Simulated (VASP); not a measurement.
# GdBi (CsCl type) (Pm-3m) in VASP: further runs, part 3 of 3

VASP 6.6.1.

## 4. Single point, r2SCAN, collinear spin, ferromagnetic start (23.65 Å³/atom)

This run uses another cell than the first one, of 23.65 Å³/atom.

Input file POSCAR:

```
GdBi
1.0
    3.6165338312      0.0000000000      0.0000000000
    0.0000000000      3.6165338312      0.0000000000
    0.0000000000      0.0000000000      3.6165338312
Gd Bi
1 1
Direct
    0.0000000000      0.0000000000      0.0000000000
    0.5000000000      0.5000000000      0.5000000000
```

Input file INCAR.step1:

```
PREC = Accurate
ENCUT = 520
ISMEAR = -1
SIGMA = 0.08
LREAL = F
LASPH = T
NELM = 150
ISPIN = 2
MAGMOM = 7 0
LMAXMIX = 6
NBANDS = 28
GGA = PE
ALGO = Normal
EDIFF = 1E-4
LWAVE = T
LCHARG = F
```

Input file INCAR.step2:

```
PREC = Accurate
ENCUT = 520
EDIFF = 1E-6
ISMEAR = -1
SIGMA = 0.08
LREAL = F
LASPH = T
NELM = 150
ALGO = Normal
ISIF = 2
LWAVE = F
LCHARG = F
ISPIN = 2
MAGMOM = 7 0
LORBIT = 11
LMAXMIX = 6
METAGGA = R2SCAN
LMIXTAU = T
NBANDS = 28
ISTART = 1
```

Input file KPOINTS:

```
Automatic mesh
0
Gamma
  11 11 11
```

Potentials or basis: VASP PAW PBE potentials, release 64 (Gd, Bi_d).

Run with:

```
cat potpaw_PBE.64/Gd/POTCAR potpaw_PBE.64/Bi_d/POTCAR > POTCAR
cp INCAR.step1 INCAR
mpirun -np 1 vasp_std > vasp.out
cp INCAR.step2 INCAR
mpirun -np 1 vasp_std > vasp.out
```

OUTCAR:

```text
PREC = Accurate
   ENCUT = 520
   EDIFF = 1E-6
   ISMEAR = -1
   LREAL = F
   LASPH = T
   NELM = 150
   ISIF = 2
   ISPIN = 2
   LORBIT = 11
   METAGGA = R2SCAN
   ISTART = 1

 ion  position               nearest neighbor table
   1  0.000  0.000  0.000-   2 3.13   2 3.13   2 3.13   2 3.13   2 3.13   2 3.13   2 3.13   2 3.13

   2  0.500  0.500  0.500-   1 3.13   1 3.13   1 3.13   1 3.13   1 3.13   1 3.13   1 3.13   1 3.13

  LATTYP: Found a simple cubic cell.
 ALAT       =     3.6165338312

  Lattice vectors:

 A1 = (   3.6165338312,   0.0000000000,   0.0000000000)
 A2 = (   0.0000000000,   3.6165338312,   0.0000000000)
 A3 = (   0.0000000000,   0.0000000000,   3.6165338312)

Analysis of symmetry for initial positions (statically):
=====================================================================
 Subroutine PRICEL returns:
 Original cell was already a primitive cell.

 Routine SETGRP: Setting up the symmetry group for a
 simple cubic supercell.

 Subroutine GETGRP returns: Found 48 space group operations
 (whereof 48 operations were pure point group operations)
 out of a pool of 48 trial point group operations.

The static configuration has the point symmetry O_h .

Analysis of symmetry for dynamics (positions and initial velocities):
=====================================================================
 Subroutine PRICEL returns:
 Original cell was already a primitive cell.

 Routine SETGRP: Setting up the symmetry group for a
 simple cubic supercell.

 Subroutine GETGRP returns: Found 48 space group operations
 (whereof 48 operations were pure point group operations)
 out of a pool of 48 trial point group operations.

The dynamic configuration has the point symmetry O_h .

Analysis of structural, dynamic, and magnetic symmetry:
=====================================================================
 Subroutine PRICEL returns:
 Original cell was already a primitive cell.

 Routine SETGRP: Setting up the symmetry group for a
 simple cubic supercell.

 Subroutine GETGRP returns: Found 48 space group operations
 (whereof 48 operations were pure point group operations)
 out of a pool of 48 trial point group operations.

The overall configuration has the point symmetry O_h .

 Subroutine INISYM returns: Found 48 space group operations
 (whereof 48 operations are pure point group operations),
 and found     1 'primitive' translations

----------------------------------------------------------------------------------------

                                     Primitive cell

  volume of cell :      47.3018

  direct lattice vectors                    reciprocal lattice vectors
     3.616533831  0.000000000  0.000000000     0.276507852  0.000000000  0.000000000
     0.000000000  3.616533831  0.000000000     0.000000000  0.276507852  0.000000000
     0.000000000  0.000000000  3.616533831     0.000000000  0.000000000  0.276507852

  length of vectors
     3.616533831  3.616533831  3.616533831     0.276507852  0.276507852  0.276507852

[... 64 lines left out ...]
   total plane-waves  NPLWV =  21952
   dimension x,y,z NGX =    28 NGY =   28 NGZ =   28
   dimension x,y,z NGXF=    56 NGYF=   56 NGZF=   56
   ions per type =               1   1
   NGX,Y,Z   is equivalent  to a cutoff of  12.87, 12.87, 12.87 a.u.
   NGXF,Y,Z  is equivalent  to a cutoff of  25.74, 25.74, 25.74 a.u.
 SYSTEM =  unknown system
   PREC   = accura    normal or accurate (medium, high low for compatibility)
   ISTART =      1    job   : 0-new  1-cont  2-samecut
   ICHARG =      0    charge: 1-file 2-atom 10-const
   ISPIN  =      2    spin polarized calculation?
   LNONCOLLINEAR =      F non collinear calculations
   LSORBIT =      F    spin-orbit coupling
   LASPH  =      T    aspherical Exc in radial PAW
   ENCUT  =  520.0 eV  38.22 Ry    6.18 a.u.   6.72  6.72  6.72*2*pi/ulx,y,z
   NELM   =    150;   NELMIN=  2; NELMDL=  0     # of ELM steps
   EDIFF  = 0.1E-05   stopping-criterion for ELM
   LREAL  =      F    real-space projection
   EDIFFG = 0.1E-04   stopping-criterion for IOM
   NSW    =      0    number of steps for IOM
   IBRION =     -1    ionic relax: 0-MD 1-quasi-New 2-CG
   NFREE  =      0    steps in history (QN), initial steepest desc. (CG)
   ISIF   =      2    stress and relaxation
   ISYM   =      2    0-nonsym 1-usesym 2-fastsym
   POTIM  = 0.5000    time-step for ionic-motion
   TEBEG  =    0.0;   TEEND  =   0.0 temperature during run
   PSTRESS=    0.0 pullay stress
   NELECT =      33.0000    total number of electrons
   NUPDOWN=      -1.0000    fix difference up-down
   EMIN   =  10.00;   EMAX   =-10.00  energy-range for DOS
   EFERMI =   0.00;   METHOD = LEGACY
   ISMEAR =    -1;   SIGMA  =   0.08  broadening in eV -4-tet -1-fermi 0-gaus
   EFERMI_NEDOS =   21; number of points for ismear=-14 and -15
   IALGO  =     38    algorithm
   IMIX   =      4    mixing-type and parameters
     AMIX     =   0.40;   BMIX     =  1.00
     AMIX_MAG =   1.60;   BMIX_MAG =  1.00
  volume/ion in A,a.u.               =      23.65       159.60
  Fermi-wavevector in a.u.,A,eV,Ry     =   1.451957  2.743800 28.683500  2.108178
  Thomas-Fermi vector in A             =   2.569394
   LORBIT       =     11    0 simple, 1 ext, 2 COOP (PROOUT), +10 PAW based schemes
   METAGGA = R2SCAN    functional components
   LHFCALC =     F    Hartree Fock is set to
   AEXX    =    0.0000 exact exchange contribution
   IVDW    =     0    specifies the selected vdW correction
   LEPSILON=     F    determine dielectric tensor
   LRPA    =     F    only Hartree local field effects (RPA)
 spin polarized calculation
  energy-cutoff  :      520.00
  volume of cell :       47.30
 maximum number of plane-waves:      1309
 NGX is ok and might be reduce to    28
   NGX = 13   NGY = 13   NGZ = 13

 number of electron      32.9999998 magnetization       7.5728823

 Free energy of the ion-electron system (eV)
  ---------------------------------------------------
  ext. energy  EPLUGINS =         0.00000000
  ---------------------------------------------------
  free energy    TOTEN  =      -100.48880094 eV

  energy without entropy =     -100.45657746  energy(sigma->0) =     -100.47268920

 E-fermi :   8.0738     XC(G=0): -12.4584

 val. band max:        8.0644353333   @ k =   0.2727   0.0909   0.0000
 cond. band min:       8.0816055503   @ k =   0.4545   0.1818   0.1818
 fundamental gap:      0.0171702170
 Fermi energy:         8.0738481688

 spin component 1

 k-point     1 :       0.0000    0.0000    0.0000
  band No.  band energies     occupation
      1     -38.7823      1.00000
      2     -15.4365      1.00000
      3     -15.4365      1.00000
      4     -15.4365      1.00000
      5     -14.9828      1.00000
      6     -14.9828      1.00000
[... 733 lines left out ...]
     27      16.8992      0.00000
     28      18.8412      0.00000

 [... further k-points ...]

 spin component 2

 k-point     1 :       0.0000    0.0000    0.0000
  band No.  band energies     occupation
      1     -34.9100      1.00000
      2     -15.0019      1.00000
      3     -15.0019      1.00000
      4     -14.9058      1.00000
      5     -14.9058      1.00000
      6     -14.9058      1.00000
[... 733 lines left out ...]
     27      18.0708      0.00000
     28      19.7671      0.00000

 [... further k-points ...]
[... 5 lines left out ...]
  --------------------------------------------------------------------------------------
  -------------------------------------------------------------------------------------
  Total        6.1881109      6.1881109      6.1881109      0.0000000      0.0000000      0.0000000
  in kB      209.5999027    209.5999027    209.5999027      0.0000000      0.0000000      0.0000000
  external PRESSURE =     209.5999027 kB  Pullay stress =       0.0000000 kB

 VOLUME and BASIS-vectors are now :
 -----------------------------------------------------------------------------
  energy-cutoff  :      520.00
  volume of cell :       47.30
      direct lattice vectors                 reciprocal lattice vectors
     3.616533831  0.000000000  0.000000000     0.276507852  0.000000000  0.000000000
     0.000000000  3.616533831  0.000000000     0.000000000  0.276507852  0.000000000
     0.000000000  0.000000000  3.616533831     0.000000000  0.000000000  0.276507852

 POSITION                                       TOTAL-FORCE (eV/Angst)
 -----------------------------------------------------------------------------------
      0.00000      0.00000      0.00000         0.000000      0.000000      0.000000
      1.80827      1.80827      1.80827         0.000000      0.000000      0.000000
 -----------------------------------------------------------------------------------
    total drift:                                0.000000      0.000000      0.000000

  FREE ENERGIE OF THE ION-ELECTRON SYSTEM (eV)
  ---------------------------------------------------
  free  energy   TOTEN  =      -100.4888009375 eV

  energy  without entropy=     -100.4565774635  energy(sigma->0) =     -100.47268920

 total charge

# of ion       s       p       d       f       tot
--------------------------------------------------
    1        2.043   5.631   0.699   6.970  15.343
    2        1.420   1.815   9.903   0.000  13.139
--------------------------------------------------
tot          3.464   7.446  10.602   6.970  28.482

 magnetization (x)

# of ion       s       p       d       f       tot
--------------------------------------------------
    1        0.001  -0.125   0.283   6.839   6.997
    2       -0.004  -0.083   0.014   0.000  -0.073
--------------------------------------------------
tot         -0.003  -0.208   0.297   6.839   6.925
```

It took 6 min on 1 thread of AMD EPYC 9R45 (Zen 5), shared host; peak memory 0.25 GiB.

Results:

```
Free energy                                           : -100.4888 eV
Pressure                                              : 21.0 GPa
Net moment                                            : 7.57 μB per cell
Site moments                                          : Gd +7.00; Bi -0.07 μB
Valence electrons inside the program's atomic spheres : Gd 15.34; Bi 13.14
```

Caveat: the cell stands under pressure; the PAW data sets were made with another functional, which shifts forces and pressure a little; spin-orbit coupling is left out, which moves the levels of the heavy elements; semilocal functionals describe open f shells poorly, which spoils levels, moments and volumes. The state reached can hang on the start; a lower one may exist.

## 5. The runs side by side

```csv
cell,gap on the mesh (eV),pressure (GPa),moment (μB)
"a = 3.286 Å, 2 atoms",none,86.8,7.64
"a = 3.459 Å, 2 atoms",none,44.2,7.65
"a = 3.617 Å, 2 atoms",none,21.0,7.57
```

Alike in all rows: task single point; level r2SCAN; potentials or basis VASP PAW PBE potentials, release 64 (Gd, Bi_d); spin collinear, ferromagnetic start; k mesh 11 × 11 × 11; cutoff (eV) 520; smearing fermi-dirac 0.08 eV.

Caveats: the cell stands under pressure; the PAW data sets were made with another functional, which shifts forces and pressure a little; spin-orbit coupling is left out, which moves the levels of the heavy elements; semilocal functionals describe open f shells poorly, which spoils levels, moments and volumes.

Absolute energies hang on the potentials; compare differences alone.

The gap in the log of VASP goes by the Fermi energy; the results here count the filled bands.